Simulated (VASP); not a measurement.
Output of a VASP run:

OSZICAR:
```
       N       E                     dE             d eps       ncg     rms          rms(c)
DAV:   1     0.644369239019E+02    0.64437E+02   -0.52524E+03   448   0.912E+02
DAV:   2    -0.476809708106E+01   -0.69205E+02   -0.65221E+02   643   0.268E+02
DAV:   3    -0.112817317911E+02   -0.65136E+01   -0.63439E+01   734   0.623E+01
DAV:   4    -0.113952572397E+02   -0.11353E+00   -0.11336E+00   680   0.733E+00
DAV:   5    -0.113979384333E+02   -0.26812E-02   -0.26803E-02   735   0.104E+00    0.109E+01
DAV:   6    -0.111098137319E+02    0.28812E+00   -0.88766E-01   696   0.512E+00    0.775E+00
DAV:   7    -0.111145190813E+02   -0.47053E-02   -0.11521E-01   757   0.220E+00    0.305E+00
DAV:   8    -0.111172023425E+02   -0.26833E-02   -0.13827E-02   631   0.811E-01    0.200E-01
DAV:   9    -0.111173867959E+02   -0.18445E-03   -0.66221E-04   615   0.227E-01    0.122E-01
DAV:  10    -0.111175328080E+02   -0.14601E-03   -0.22780E-04   733   0.120E-01    0.598E-02
DAV:  11    -0.111175243611E+02    0.84469E-05   -0.10322E-04   706   0.504E-02    0.249E-02
DAV:  12    -0.111175229862E+02    0.13749E-05   -0.93004E-06   733   0.215E-02    0.398E-03
DAV:  13    -0.111175230364E+02   -0.50118E-07   -0.21011E-07   349   0.378E-03
   1 F= -.11117523E+02 E0= -.11117523E+02  d E =-.244869E-14
```

### OUTCAR
```
------------------------ aborting loop because EDIFF is reached ----------------------------------------
  FORCE on cell =-STRESS in cart. coord.  units (eV):
  Direction    XX          YY          ZZ          XY          YZ          ZX
  --------------------------------------------------------------------------------------
  Total       -2.5474015     -2.5474015     -2.5474015      0.0000000      0.0000000      0.0000000
  in kB      -72.3010254    -72.3010254    -72.3010254      0.0000000      0.0000000      0.0000000
  external PRESSURE =     -72.3010254 kB  Pullay stress =       0.0000000 kB
  volume of cell :       56.45
      direct lattice vectors                 reciprocal lattice vectors
     0.000000000  3.044700000  3.044700000    -0.164219792  0.164219792  0.164219792
     3.044700000  0.000000000  3.044700000     0.164219792 -0.164219792  0.164219792
     3.044700000  3.044700000  0.000000000     0.164219792  0.164219792 -0.164219792
  FREE ENERGIE OF THE ION-ELECTRON SYSTEM (eV)
  ---------------------------------------------------
  free  energy   TOTEN  =       -11.1175230364 eV

  energy  without entropy=      -11.1175230364  energy(sigma->0) =      -11.11752304
```
(Selected blocks of OUTCAR.)

POSCAR:
```
EuS
1
    0.0000000000     3.0447000000     3.0447000000
    3.0447000000     0.0000000000     3.0447000000
    3.0447000000     3.0447000000     0.0000000000
Eu S
1 1
Direct
  0.0000000000   0.0000000000   0.0000000000
  0.5000000000   0.5000000000   0.5000000000
```

**Question.** Reconstruct the remaining input files.

**Answer.** Several could match; the one computed here: the input of the run itself, PBEsol GGA, plane waves, VASP's PBE PAW potentials (set 64).

### INCAR
```
# general
SYSTEM =EuS
PREC   =Accurate
ENCUT  =400
LREAL  =.FALSE.
LASPH  =.TRUE.   # aspherical one-centre terms

# electronic loop
EDIFF  =1E-6   # SCF stop (eV)
NELM   =100
ALGO   =Normal   # blocked Davidson
LMAXMIX=6   # l cut-off of mixed one-centre charges

# smearing
ISMEAR =0   # Gaussian
SIGMA  =0.05

# functional
GGA    =PS   # PBEsol

# ions
ISIF   =2   # forces and stress, cell fixed

# output
LWAVE  =.FALSE.
LCHARG =.FALSE.
```

File KPOINTS:
```
Automatic mesh
0
Gamma
7 7 7
0 0 0
```

POTCAR, in this order: Eu_2 S (PBE.64 set). Program: vasp_std.

The 4f electrons are frozen in the core of the lanthanide potential, so 4f levels, which can set the real gap, and their magnetism are missing.

The compound is EuS in the rock salt structure. The cell was not relaxed at this level. The run is one of a series of settings (GGA = PS against the base run), some of them coarse on purpose.
